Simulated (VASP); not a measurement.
# Sc7VN8 (Fm-3m) in VASP: further runs

The runs below take Sc7VN8 through relaxation of cell and atoms, with PBEsol.

All numbers are computed with VASP 6.6.1; they aren't measurements. Logs are shortened: lines on timing, memory, paths and dates and some standing lists are left out, and cuts for length are marked.

### Step 1. Starting point

Symmetry: Fm-3m, No. 225, cubic system. The conventional cell has a = 8.612 Å, b = 8.612 Å, c = 8.612 Å, α = 90.00°, β = 90.00°, γ = 90.00°. Sc (site symmetry m-3m) has 6 N at 2.15 Å as nearest neighbours. Sc (site symmetry mmm) has 6 N at 2.15 Å as nearest neighbours. V (site symmetry m-3m) is surrounded by 6 N at 2.15 Å. N (site symmetry -43m) has 6 Sc at 2.15 Å as nearest neighbours. N (site symmetry 4mm) has 5 Sc at 2.15 Å and 1 V at 2.15 Å as nearest neighbours.

The cell was built by a generator and needn't be a form met in nature.

### Step 2. Relaxation of cell and atoms, PBEsol

Contents of INCAR:

```
ALGO = Normal
EDIFF = 1E-6
EDIFFG = -0.01
ENCUT = 600
GGA = PS
IBRION = 2
ISIF = 3
ISMEAR = 1
KPAR = 4
LASPH = T
LCHARG = F
LREAL = F
LWAVE = F
NELM = 80
NSW = 90
PREC = Accurate
SIGMA = 0.1
```

Contents of KPOINTS:

```
k-points
0
Gamma
  8 8 8
```

Contents of POSCAR:

```
Sc7VN8
1.0
   -4.3061961200      4.3061961200      0.0000000000
   -4.3061961200      0.0000000000      4.3061961200
    0.0000000000      4.3061961200      4.3061961200
Sc V N
7 1 8
Direct
    0.0000000000      0.0000000000      0.0000000000
    0.5000000000      0.0000000000      0.0000000000
    0.0000000000      0.5000000000      0.0000000000
    0.0000000000      0.0000000000      0.5000000000
    0.5000000000      0.5000000000      0.0000000000
    0.5000000000      0.0000000000      0.5000000000
    0.0000000000      0.5000000000      0.5000000000
    0.5000000000      0.5000000000      0.5000000000
    0.7500000000      0.7500000000      0.7500000000
    0.2500000000      0.7500000000      0.7500000000
    0.7500000000      0.2500000000      0.7500000000
    0.7500000000      0.7500000000      0.2500000000
    0.2500000000      0.2500000000      0.7500000000
    0.2500000000      0.7500000000      0.2500000000
    0.7500000000      0.2500000000      0.2500000000
    0.2500000000      0.2500000000      0.2500000000
```

Potentials or basis: VASP PAW PBE potentials, release 64 (Sc_sv, V_sv, N).

Started as:

```sh
> cat potpaw_PBE.64/Sc_sv/POTCAR potpaw_PBE.64/V_sv/POTCAR potpaw_PBE.64/N/POTCAR > POTCAR
> mpirun -np 4 vasp_std > vasp.out
```

OUTCAR:

```text
EDIFF = 1E-6
   EDIFFG = -0.01
   ENCUT = 600
   GGA = PS
   IBRION = 2
   ISIF = 3
   ISMEAR = 1
   LASPH = T
   LREAL = F
   NELM = 80
   NSW = 90
   PREC = Accurate

 ion  position               nearest neighbor table
   1  0.000  0.000  0.000-  10 2.15  11 2.15  12 2.15  13 2.15  14 2.15  15 2.15   2 3.04   3 3.04
                             4 3.04   4 3.04   6 3.04   7 3.04   3 3.04   5 3.04   7 3.04   2 3.04
   2  0.500  0.000  0.000-   9 2.15  11 2.15  12 2.15  13 2.15  14 2.15  16 2.15   1 3.04   5 3.04
                             6 3.04   4 3.04   6 3.04   8 3.04   3 3.04   5 3.04   8 3.04   1 3.04
   3  0.000  0.500  0.000-   9 2.15  10 2.15  12 2.15  13 2.15  15 2.15  16 2.15   1 3.04   5 3.04
                             7 3.04   4 3.04   7 3.04   8 3.04   1 3.04   2 3.04   4 3.04   2 3.04
   4  0.000  0.000  0.500-   9 2.15  10 2.15  11 2.15  14 2.15  15 2.15  16 2.15   1 3.04   6 3.04
                             7 3.04   1 3.04   2 3.04   3 3.04   3 3.04   7 3.04   8 3.04   2 3.04
   5  0.500  0.500  0.000-   9 2.15  10 2.15  11 2.15  14 2.15  15 2.15  16 2.15   2 3.04   3 3.04
                             8 3.04   6 3.04   7 3.04   8 3.04   1 3.04   2 3.04   6 3.04   1 3.04
   6  0.500  0.000  0.500-   9 2.15  10 2.15  12 2.15  13 2.15  15 2.15  16 2.15   2 3.04   4 3.04
                             8 3.04   1 3.04   2 3.04   5 3.04   5 3.04   7 3.04   8 3.04   1 3.04
   7  0.000  0.500  0.500-   9 2.15  11 2.15  12 2.15  13 2.15  14 2.15  16 2.15   3 3.04   4 3.04
                             8 3.04   1 3.04   3 3.04   5 3.04   1 3.04   4 3.04   6 3.04   5 3.04
   8  0.500  0.500  0.500-  10 2.15  11 2.15  12 2.15  13 2.15  14 2.15  15 2.15   5 3.04   6 3.04
                             7 3.04   2 3.04   3 3.04   5 3.04   2 3.04   4 3.04   6 3.04   3 3.04
   9  0.750  0.750  0.750-   2 2.15   3 2.15   4 2.15   5 2.15   6 2.15   7 2.15
  10  0.250  0.750  0.750-   1 2.15   3 2.15   4 2.15   5 2.15   6 2.15   8 2.15
  11  0.750  0.250  0.750-   1 2.15   2 2.15   4 2.15   5 2.15   7 2.15   8 2.15
  12  0.750  0.750  0.250-   1 2.15   2 2.15   3 2.15   6 2.15   7 2.15   8 2.15
  13  0.250  0.250  0.750-   1 2.15   2 2.15   3 2.15   6 2.15   7 2.15   8 2.15
  14  0.250  0.750  0.250-   1 2.15   2 2.15   4 2.15   5 2.15   7 2.15   8 2.15
  15  0.750  0.250  0.250-   1 2.15   3 2.15   4 2.15   5 2.15   6 2.15   8 2.15
  16  0.250  0.250  0.250-   2 2.15   3 2.15   4 2.15   5 2.15   6 2.15   7 2.15

  LATTYP: Found a face centered cubic cell.
 ALAT       =     8.6123922400

  Lattice vectors:

 A1 = (  -4.3061961200,   4.3061961200,   0.0000000000)
 A2 = (  -4.3061961200,   0.0000000000,   4.3061961200)
 A3 = (   0.0000000000,   4.3061961200,   4.3061961200)

Analysis of symmetry for initial positions (statically):
=====================================================================
 Subroutine PRICEL returns:
 Original cell was already a primitive cell.

 Routine SETGRP: Setting up the symmetry group for a
 face centered cubic supercell.

 Subroutine GETGRP returns: Found 48 space group operations
 (whereof 48 operations were pure point group operations)
 out of a pool of 48 trial point group operations.

The static configuration has the point symmetry O_h .

Analysis of symmetry for dynamics (positions and initial velocities):
=====================================================================
 Subroutine PRICEL returns:
 Original cell was already a primitive cell.

 Routine SETGRP: Setting up the symmetry group for a
 face centered cubic supercell.

 Subroutine GETGRP returns: Found 48 space group operations
 (whereof 48 operations were pure point group operations)
 out of a pool of 48 trial point group operations.

The dynamic configuration has the point symmetry O_h .

 Subroutine INISYM returns: Found 48 space group operations
 (whereof 48 operations are pure point group operations),
 and found     1 'primitive' translations

----------------------------------------------------------------------------------------

                                     Primitive cell

  volume of cell :     159.7024

  direct lattice vectors                    reciprocal lattice vectors
    -4.306196120  4.306196120  0.000000000    -0.116111758  0.116111758 -0.116111758
    -4.306196120  0.000000000  4.306196120    -0.116111758 -0.116111758  0.116111758
     0.000000000  4.306196120  4.306196120     0.116111758  0.116111758  0.116111758

  length of vectors
     6.089880955  6.089880955  6.089880955     0.201111463  0.201111463  0.201111463

  position of ions in fractional coordinates (direct lattice)
     0.000000000  0.000000000  0.000000000
     0.500000000  0.000000000  0.000000000
     0.000000000  0.500000000  0.000000000
     0.000000000  0.000000000  0.500000000
     0.500000000  0.500000000  0.000000000
     0.500000000  0.000000000  0.500000000
[... 8 lines left out ...]
     0.750000000  0.250000000  0.250000000
     0.250000000  0.250000000  0.250000000
[... 43 lines left out ...]

 Found     29 irreducible k-points:

 Following reciprocal coordinates:
            Coordinates               Weight
  0.000000  0.000000  0.000000      1.000000
  0.125000  0.000000  0.000000      8.000000
  0.250000  0.000000  0.000000      8.000000
  0.375000  0.000000  0.000000      8.000000
  0.500000  0.000000  0.000000      4.000000
  0.125000  0.125000  0.000000      6.000000
[... 16 lines left out ...]
  0.500000  0.250000  0.125000     48.000000
 -0.375000  0.250000  0.125000     24.000000
 [... further k-points ...]
   k-points           NKPTS =     29   k-points in BZ     NKDIM =     29   number of bands    NBANDS=     78
   number of dos      NEDOS =    301   number of ions     NIONS =     16
   total plane-waves  NPLWV = 125000
   dimension x,y,z NGX =    50 NGY =   50 NGZ =   50
   dimension x,y,z NGXF=   100 NGYF=  100 NGZF=  100
   ions per type =               7   1   8
   NGX,Y,Z   is equivalent  to a cutoff of  13.65, 13.65, 13.65 a.u.
   NGXF,Y,Z  is equivalent  to a cutoff of  27.30, 27.30, 27.30 a.u.
 SYSTEM =  unknown system
   PREC   = accura    normal or accurate (medium, high low for compatibility)
   ISTART =      0    job   : 0-new  1-cont  2-samecut
   ICHARG =      2    charge: 1-file 2-atom 10-const
   ISPIN  =      1    spin polarized calculation?
   LNONCOLLINEAR =      F non collinear calculations
   LSORBIT =      F    spin-orbit coupling
   LASPH  =      T    aspherical Exc in radial PAW
   ENCUT  =  600.0 eV  44.10 Ry    6.64 a.u.  12.16 12.16 12.16*2*pi/ulx,y,z
   NELM   =     80;   NELMIN=  2; NELMDL= -5     # of ELM steps
   EDIFF  = 0.1E-05   stopping-criterion for ELM
   LREAL  =      F    real-space projection
   EDIFFG = -.1E-01   stopping-criterion for IOM
   NSW    =     90    number of steps for IOM
   IBRION =      2    ionic relax: 0-MD 1-quasi-New 2-CG
   NFREE  =      1    steps in history (QN), initial steepest desc. (CG)
   ISIF   =      3    stress and relaxation
   ISYM   =      2    0-nonsym 1-usesym 2-fastsym
   POTIM  = 0.5000    time-step for ionic-motion
   TEBEG  =    0.0;   TEEND  =   0.0 temperature during run
   PSTRESS=    0.0 pullay stress
   NELECT =     130.0000    total number of electrons
   NUPDOWN=      -1.0000    fix difference up-down
   EMIN   =  10.00;   EMAX   =-10.00  energy-range for DOS
   EFERMI =   0.00;   METHOD = LEGACY
   ISMEAR =     1;   SIGMA  =   0.10  broadening in eV -4-tet -1-fermi 0-gaus
   EFERMI_NEDOS =   21; number of points for ismear=-14 and -15
   IALGO  =     38    algorithm
   IMIX   =      4    mixing-type and parameters
     AMIX     =   0.40;   BMIX     =  1.00
     AMIX_MAG =   1.60;   BMIX_MAG =  1.00
  volume/ion in A,a.u.               =       9.98        67.36
  Fermi-wavevector in a.u.,A,eV,Ry     =   1.528571  2.888579 31.790391  2.336528
  Thomas-Fermi vector in A             =   2.636311
   LORBIT       =      0    0 simple, 1 ext, 2 COOP (PROOUT), +10 PAW based schemes
   GGA     = PS    functional components
   LHFCALC =     F    Hartree Fock is set to
   AEXX    =    0.0000 exact exchange contribution
   IVDW    =     0    specifies the selected vdW correction
   LEPSILON=     F    determine dielectric tensor
   LRPA    =     F    only Hartree local field effects (RPA)
 conjugate gradient relaxation of ions
 non-spin polarized calculation
 Methfessel and Paxton  Order N= 1 SIGMA  =   0.10
  energy-cutoff  :      600.00
  volume of cell :      159.70
 maximum number of plane-waves:      5360
 NGX is ok and might be reduce to    50
   NGX = 25   NGY = 25   NGZ = 25

--------------------------------------- Ionic step        1  -------------------------------------------

 number of electron     130.0000005 magnetization

 Free energy of the ion-electron system (eV)
  ---------------------------------------------------
  ext. energy  EPLUGINS =         0.00000000
  ---------------------------------------------------
  free energy    TOTEN  =      -154.72917011 eV

  energy without entropy =     -154.73308381  energy(sigma->0) =     -154.73047467

------------------------ aborting loop because EDIFF is reached ----------------------------------------

  FORCE on cell =-STRESS in cart. coord.  units (eV):
  Direction    XX          YY          ZZ          XY          YZ          ZX
  --------------------------------------------------------------------------------------
  -------------------------------------------------------------------------------------
  Total       19.2729431     19.2729431     19.2729431     -0.0000000      0.0000000      0.0000000
  in kB      193.3513503    193.3513503    193.3513503     -0.0000000      0.0000000      0.0000000
  external PRESSURE =     193.3513503 kB  Pullay stress =       0.0000000 kB
[... 387 lines left out ...]
--------------------------------------- Ionic step        9  -------------------------------------------

 number of electron     130.0000003 magnetization

 Free energy of the ion-electron system (eV)
  ---------------------------------------------------
  ext. energy  EPLUGINS =         0.00000000
  ---------------------------------------------------
  free energy    TOTEN  =      -155.65872775 eV

  energy without entropy =     -155.66233973  energy(sigma->0) =     -155.65993174

 E-fermi :   6.9837     XC(G=0): -12.4798

 val. band max:        6.9358506903   @ k =  -0.3750   0.3750   0.1250
 cond. band min:       7.0036018653   @ k =  -0.2500   0.1250   0.0000
 fundamental gap:      0.0677511750
 Fermi energy:         6.9836656028

 k-point     1 :       0.0000    0.0000    0.0000
  band No.  band energies     occupation
      1     -58.2053      2.00000
      2     -41.8312      2.00000
      3     -41.4198      2.00000
      4     -41.3393      2.00000
      5     -41.3393      2.00000
      6     -41.3393      2.00000
[... 1909 lines left out ...]
     76      10.0375      0.00000
     77      10.0964      0.00000

 [... further k-points ...]

 [bands above 77 left out]

------------------------ aborting loop because EDIFF is reached ----------------------------------------

  FORCE on cell =-STRESS in cart. coord.  units (eV):
  Direction    XX          YY          ZZ          XY          YZ          ZX
  --------------------------------------------------------------------------------------
  -------------------------------------------------------------------------------------
  Total       -0.0474097     -0.0474097     -0.0474097     -0.0000000      0.0000000      0.0000000
  in kB       -0.4427361     -0.4427361     -0.4427361     -0.0000000      0.0000000      0.0000000
  external PRESSURE =      -0.4427361 kB  Pullay stress =       0.0000000 kB
[... 31 lines left out ...]
  FREE ENERGIE OF THE ION-ELECTRON SYSTEM (eV)
  ---------------------------------------------------
  free  energy   TOTEN  =      -155.6587277504 eV

  energy  without entropy=     -155.6623397254  energy(sigma->0) =     -155.65993174

 reached required accuracy - stopping structural energy minimisation
```

It took 14 min on 4 MPI ranks of Intel Xeon 6975P-C (Granite Rapids), shared host; peak memory 0.6 GiB.

What came out:

- Free energy: -155.6587 eV
- Relaxed volume: 10.72 Å³/atom
- Relaxed cell: a = 6.237 Å, b = 6.237 Å, c = 6.237 Å, α = 60.00°, β = 60.00°, γ = 60.00°
- Space group after relaxing (to 0.05 Å): Fm-3m (No. 225)
- Energy gained by relaxing: 58.1 meV/atom
- Ionic steps: 9
- Pressure after relaxing: 0.0 GPa
- Band gap on the k mesh: none (metal or under the smearing width)

The path:
```
step  energy change (eV)  largest force (eV/Å)  pressure (GPa)  volume (Å³)
   1              0.0000                1.3506           19.34       159.70
   2              0.1502                0.0184          -18.00       189.19
   3             -0.8568                0.5837           -1.68       172.98
   4             -0.8573                0.5975           -1.30       172.68
   5             -0.9248                0.1606           -0.11       171.64
   6             -0.9293                0.0067            0.34       171.28
   7             -0.9293                0.0208            0.30       171.31
   8             -0.9294                0.0016           -0.30       171.77
   9             -0.9296                0.0087           -0.04       171.57
```

Final structure:
```yaml
crystal:
  lattice:
    - [-4.41029, 4.41029, 0.00000]
    - [-4.41029, 0.00000, 4.41029]
    - [0.00000, 4.41029, 4.41029]
  atoms:
    - { symbol: Sc, position: [0.00000, 0.00000, 0.00000] }
    - { symbol: Sc, position: [0.50000, 0.00000, 0.00000] }
    - { symbol: Sc, position: [0.00000, 0.50000, 0.00000] }
    - { symbol: Sc, position: [0.00000, 0.00000, 0.50000] }
    - { symbol: Sc, position: [0.50000, 0.50000, 0.00000] }
    - { symbol: Sc, position: [0.50000, 0.00000, 0.50000] }
    - { symbol: Sc, position: [0.00000, 0.50000, 0.50000] }
    - { symbol: V, position: [0.50000, 0.50000, 0.50000] }
    - { symbol: N, position: [0.75000, 0.75000, 0.75000] }
    - { symbol: N, position: [0.25785, 0.74215, 0.74215] }
    - { symbol: N, position: [0.74215, 0.25785, 0.74215] }
    - { symbol: N, position: [0.74215, 0.74215, 0.25785] }
    - { symbol: N, position: [0.25785, 0.25785, 0.74215] }
    - { symbol: N, position: [0.25785, 0.74215, 0.25785] }
    - { symbol: N, position: [0.74215, 0.25785, 0.25785] }
    - { symbol: N, position: [0.25000, 0.25000, 0.25000] }
```

Caveat: the PAW data sets were made with another functional, which shifts forces and pressure a little; the run has no spin polarisation. With open d or f shells a metallic result of PBEsol can be an artefact of self-interaction; +U or a hybrid may open a gap.

### Step 3. Relaxation of cell and atoms, PBEsol

This run uses another cell than the first one, of 10.72 Å³/atom, 1.074 times its volume.

Changes to INCAR since step 2:

```diff
@@ -1,4 +1,4 @@
 ALGO = Normal
-EDIFF = 1E-6
-EDIFFG = -0.01
+EDIFF = 1E-7
+EDIFFG = -0.005
 ENCUT = 600
```

KPOINTS is that of step 2.

Contents of POSCAR:

```
Sc7VN8                                  
1.0
   -4.4102935852      4.4102935852      0.0000000000
   -4.4102935852      0.0000000000      4.4102935852
   -0.0000000000      4.4102935852      4.4102935852
  Sc              V               N             
     7     1     8
Direct
     0.0000000000000000    0.0000000000000000    0.0000000000000000
     0.5000000000000000    0.0000000000000000    0.0000000000000000
     0.0000000000000000    0.5000000000000000    0.0000000000000000
     0.0000000000000000    0.0000000000000000    0.5000000000000000
     0.5000000000000000    0.5000000000000000    0.0000000000000000
     0.5000000000000000    0.0000000000000000    0.5000000000000000
     0.0000000000000000    0.5000000000000000    0.5000000000000000
     0.5000000000000000    0.5000000000000000    0.5000000000000000
     0.7500000000000000    0.7500000000000000    0.7500000000000000
     0.2578534913063436    0.7421465086936563    0.7421465086936563
     0.7421465086936563    0.2578534913063436    0.7421465086936563
     0.7421465086936563    0.7421465086936563    0.2578534913063436
     0.2578534913063436    0.2578534913063436    0.7421465086936563
     0.2578534913063436    0.7421465086936563    0.2578534913063436
     0.7421465086936563    0.2578534913063436    0.2578534913063436
     0.2500000000000000    0.2500000000000000    0.2500000000000000
```

Potentials or basis: VASP PAW PBE potentials, release 64 (Sc_sv, V_sv, N).

Started as:

```sh
> cat potpaw_PBE.64/Sc_sv/POTCAR potpaw_PBE.64/V_sv/POTCAR potpaw_PBE.64/N/POTCAR > POTCAR
> mpirun -np 4 vasp_std > vasp.out
```

Run time: 3.7 min. Hardware: 4 MPI ranks of Intel Xeon 6975P-C (Granite Rapids), shared host; peak memory 0.6 GiB.

Results (log left out):

- Free energy: -155.6765 eV
- Relaxed volume: 10.72 Å³/atom
- Relaxed cell: a = 6.236 Å, b = 6.236 Å, c = 6.236 Å, α = 60.00°, β = 60.00°, γ = 60.00°
- Space group after relaxing (to 0.05 Å): Fm-3m (No. 225)
- Energy gained by relaxing: 0.0 meV/atom
- Ionic steps: 2
- Pressure after relaxing: 0.1 GPa
- Band gap on the k mesh: none (metal or under the smearing width)

Final structure:
```cif
data_structure
_symmetry_space_group_name_H-M 'P 1'
_symmetry_Int_Tables_number 1
_cell_length_a 6.2358
_cell_length_b 6.2358
_cell_length_c 6.2358
_cell_angle_alpha 60.000
_cell_angle_beta 60.000
_cell_angle_gamma 60.000
_cell_volume 171.46
loop_
_atom_site_label
_atom_site_type_symbol
_atom_site_fract_x
_atom_site_fract_y
_atom_site_fract_z
_atom_site_occupancy
Sc1 Sc 0.00000 0.00000 0.00000 1
Sc2 Sc 0.50000 0.00000 0.00000 1
Sc3 Sc 0.00000 0.50000 0.00000 1
Sc4 Sc 0.00000 0.00000 0.50000 1
Sc5 Sc 0.50000 0.50000 0.00000 1
Sc6 Sc 0.50000 0.00000 0.50000 1
Sc7 Sc 0.00000 0.50000 0.50000 1
V1 V 0.50000 0.50000 0.50000 1
N1 N 0.75000 0.75000 0.75000 1
N2 N 0.25790 0.74210 0.74210 1
N3 N 0.74210 0.25790 0.74210 1
N4 N 0.74210 0.74210 0.25790 1
N5 N 0.25790 0.25790 0.74210 1
N6 N 0.25790 0.74210 0.25790 1
N7 N 0.74210 0.25790 0.25790 1
N8 N 0.25000 0.25000 0.25000 1
```

Levels at points of the mesh, in eV from the Fermi level:
| k point | band 63 | band 64 | band 65 | band 66 | band 67 | band 68 |
| --- | --- | --- | --- | --- | --- | --- |
| (0.00, 0.00, 0.00) | -1.38 | -1.38 | -0.82 | -0.82 | -0.82 | 0.83 |
| (0.50, 0.00, 0.00) | -2.54 | -2.54 | 0.12 | 0.32 | 0.32 | 1.46 |
| (0.50, 0.50, 0.00) | -1.73 | -1.73 | -0.78 | 0.22 | 0.75 | 0.75 |

Caveat: the PAW data sets were made with another functional, which shifts forces and pressure a little; the run has no spin polarisation.
